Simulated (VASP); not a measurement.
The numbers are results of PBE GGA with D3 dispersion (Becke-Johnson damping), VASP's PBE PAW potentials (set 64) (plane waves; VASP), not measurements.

The input files of a VASP run:

INCAR:
```
GGA=PE
NSW=70   ! most ionic steps
SIGMA=0.1
ISIF=2   ! forces and stress, cell fixed
PREC=Normal
SYMPREC=1E-4
EDIFFG=-0.03
LCHARG=.FALSE.
EDIFF=1E-5
DIPOL=0.5 0.5 0.5
LMAXMIX=4
LREAL=Auto
ISMEAR=1
IVDW=12   ! D3, Becke-Johnson
LDIPOL=.TRUE.
SYSTEM=Ag slab of C/Ag
LASPH=.TRUE.   ! aspherical one-centre terms
ALGO=Normal   ! blocked Davidson
IDIPOL=3
NELMIN=4
LWAVE=.TRUE.
NELM=100   ! most electronic steps
IBRION=2
ENCUT=450   ! plane-wave cut-off (eV)
```

File KPOINTS:
```
kpoints
0
G
6 6 1
0 0 0
```

POSCAR:
```
Ag slab of C/Ag
1
    4.9200000000     0.0000000000     0.0000000000
   -2.4600000000     4.2608450000     0.0000000000
    0.0000000000     0.0000000000    22.0840880000
Ag
12
Direct
  0.0000000000   0.0000000000   0.3396110000
  0.3333330000   0.0000000000   0.4465370000
  0.3333330000   0.3333330000   0.5534630000
  0.0000000000   0.0000000000   0.6603890000
  0.3333330000   0.6666670000   0.3396110000
  0.6666670000   0.6666670000   0.4465370000
  0.6666670000   1.0000000000   0.5534630000
  0.3333330000   0.6666670000   0.6603890000
  0.6666670000   0.3333330000   0.3396110000
  0.0000000000   0.3333330000   0.4465370000
  1.0000000000   0.6666670000   0.5534630000
  0.6666670000   0.3333330000   0.6603890000
```

POTCAR, in this order: Ag (PBE.64 set). Program: vasp_std.

Output

OSZICAR:
```
       N       E                     dE             d eps       ncg     rms          rms(c)
DAV:   1     0.801174387529E+03    0.80117E+03   -0.58403E+04  1114   0.132E+03
DAV:   2    -0.357877121612E+01   -0.80475E+03   -0.76897E+03  1210   0.305E+02
DAV:   3    -0.326670357016E+02   -0.29088E+02   -0.28532E+02  1230   0.566E+01
DAV:   4    -0.330889020094E+02   -0.42187E+00   -0.42118E+00  1255   0.689E+00
DAV:   5    -0.330973408547E+02   -0.84388E-02   -0.84381E-02  1258   0.971E-01    0.178E+01
DAV:   6    -0.304903387942E+02    0.26070E+01   -0.93817E+00  1172   0.147E+01    0.115E+01
DAV:   7    -0.303856363029E+02    0.10470E+00   -0.24254E-01  1164   0.216E+00    0.566E+00
DAV:   8    -0.303605325950E+02    0.25104E-01   -0.18680E-02  1195   0.725E-01    0.239E-01
DAV:   9    -0.303602642524E+02    0.26834E-03   -0.12523E-03  1199   0.372E-01    0.768E-02
DAV:  10    -0.303601934998E+02    0.70753E-04   -0.39834E-04  1159   0.116E-01    0.474E-02
DAV:  11    -0.303601300040E+02    0.63496E-04   -0.12619E-04  1159   0.391E-02    0.155E-02
DAV:  12    -0.303601455017E+02   -0.15498E-04   -0.21308E-05   745   0.414E-02    0.109E-02
DAV:  13    -0.303602193990E+02   -0.73897E-04   -0.45428E-05   945   0.198E-02    0.573E-03
DAV:  14    -0.303602569486E+02   -0.37550E-04   -0.78577E-06   718   0.871E-03    0.284E-03
DAV:  15    -0.303602857791E+02   -0.28830E-04   -0.46281E-06   704   0.447E-03    0.158E-03
DAV:  16    -0.303603149318E+02   -0.29153E-04   -0.19383E-06   730   0.226E-03    0.104E-03
DAV:  17    -0.303603562434E+02   -0.41312E-04   -0.27498E-06   688   0.238E-03    0.104E-03
DAV:  18    -0.303603679871E+02   -0.11744E-04   -0.16009E-07   655   0.903E-04    0.598E-04
DAV:  19    -0.303603791662E+02   -0.11179E-04   -0.30294E-07   641   0.891E-04    0.384E-04
DAV:  20    -0.303603812847E+02   -0.21185E-05   -0.82873E-08   655   0.392E-04
   1 F= -.35933090E+02 E0= -.35931689E+02  d E =-.359331E+02
       N       E                     dE             d eps       ncg     rms          rms(c)
DAV:   1    -0.303649127949E+02   -0.45336E-02   -0.12386E+00  1106   0.359E+00    0.701E-02
DAV:   2    -0.303656088563E+02   -0.69606E-03   -0.73138E-03  1120   0.430E-01    0.556E-02
DAV:   3    -0.303655965948E+02    0.12262E-04   -0.15067E-04  1170   0.549E-02    0.338E-02
DAV:   4    -0.303655851508E+02    0.11444E-04   -0.30489E-05   792   0.297E-02    0.926E-03
DAV:   5    -0.303655845703E+02    0.58044E-06   -0.49969E-06   674   0.153E-02
   2 F= -.35935678E+02 E0= -.35934059E+02  d E =-.258774E-02
       N       E                     dE             d eps       ncg     rms          rms(c)
DAV:   1    -0.303677188378E+02   -0.21337E-02   -0.64664E-01  1106   0.260E+00    0.503E-02
DAV:   2    -0.303680822149E+02   -0.36338E-03   -0.38458E-03  1120   0.312E-01    0.401E-02
DAV:   3    -0.303680768298E+02    0.53851E-05   -0.79748E-05  1169   0.420E-02    0.243E-02
DAV:   4    -0.303680703320E+02    0.64978E-05   -0.14423E-05   617   0.216E-02
   3 F= -.35936266E+02 E0= -.35934475E+02  d E =-.317534E-02
```

**OUTCAR**
```
------------------------ aborting loop because EDIFF is reached ----------------------------------------
 Edisp (eV)   -5.56820
  FORCE on cell =-STRESS in cart. coord.  units (eV):
  Direction    XX          YY          ZZ          XY          YZ          ZX
  --------------------------------------------------------------------------------------
  Total       2.82267     2.82267     0.45551     0.00000     0.00000     0.00000
  in kB       9.76855     9.76855     1.57641     0.00000     0.00000     0.00000
  external pressure =        7.04 kB  Pullay stress =        0.00 kB
  volume of cell :      462.96
      direct lattice vectors                 reciprocal lattice vectors
     4.920000000  0.000000000  0.000000000     0.203252033  0.117347615  0.000000000
    -2.460000000  4.260845000  0.000000000     0.000000000  0.234695231  0.000000000
     0.000000000  0.000000000 22.084088000     0.000000000  0.000000000  0.045281471
 POSITION                                       TOTAL-FORCE (eV/Angst)
 -----------------------------------------------------------------------------------
      0.00000      0.00000      7.49280         0.000000     -0.000000     -0.027405
      1.64000      0.00000      9.86730         0.000000     -0.000000     -0.023900
      0.82000      1.42028     12.21679         0.000000      0.000000      0.023900
      0.00000      0.00000     14.59129        -0.000000     -0.000000      0.027405
     -0.00000      2.84056      7.49280         0.000000     -0.000000     -0.027405
      1.64000      2.84056      9.86730        -0.000000     -0.000000     -0.023900
      3.28000      0.00000     12.21679         0.000000     -0.000000      0.023900
     -0.00000      2.84056     14.59129        -0.000000     -0.000000      0.027405
      2.46000      1.42028      7.49280        -0.000000      0.000000     -0.027405
     -0.82000      1.42028      9.86730         0.000000      0.000000     -0.023900
     -1.64000      2.84056     12.21679         0.000000     -0.000000      0.023900
      2.46000      1.42028     14.59129        -0.000000     -0.000000      0.027405
 -----------------------------------------------------------------------------------
    total drift:                                0.000000      0.000000      0.000000
  FREE ENERGIE OF THE ION-ELECTRON SYSTEM (eV)
  ---------------------------------------------------
  free  energy   TOTEN  =       -35.9362655341 eV

  energy  without entropy=      -35.9308950723  energy(sigma->0) =      -35.93447538

 reached required accuracy - stopping structural energy minimisation
```
(Selected blocks of OUTCAR.)

File CONTCAR:
```
Ag slab of C/Ag
   1.00000000000000
     4.9199999999999999    0.0000000000000000    0.0000000000000000
    -2.4600000000000000    4.2608449999999998    0.0000000000000000
     0.0000000000000000    0.0000000000000000   22.0840880000000013
  Ag
    12
Direct
     0.0000000000000000    0.0000000000000000    0.3392850847490270
     0.3333330000000032    0.0000000000000000    0.4468057867599526
     0.3333330000000032    0.3333330000000032    0.5531942132400474
     0.0000000000000000    0.0000000000000000    0.6607149152509730
     0.3333330000000032    0.6666669999999968    0.3392850847490270
     0.6666669999999968    0.6666669999999968    0.4468057867599526
     0.6666669999999968    0.0000000000000000    0.5531942132400474
     0.3333330000000032    0.6666669999999968    0.6607149152509730
     0.6666669999999968    0.3333330000000032    0.3392850847490270
     0.0000000000000000    0.3333330000000032    0.4468057867599526
     0.0000000000000000    0.6666669999999968    0.5531942132400474
     0.6666669999999968    0.3333330000000032    0.6607149152509730
```

The cell is a thin slab with vacuum, built from Ag (fcc) and compressed in plane to fit graphite's cell for a C/Ag contact. The cell was held fixed, so this is not a slab at silver's own lattice constant.
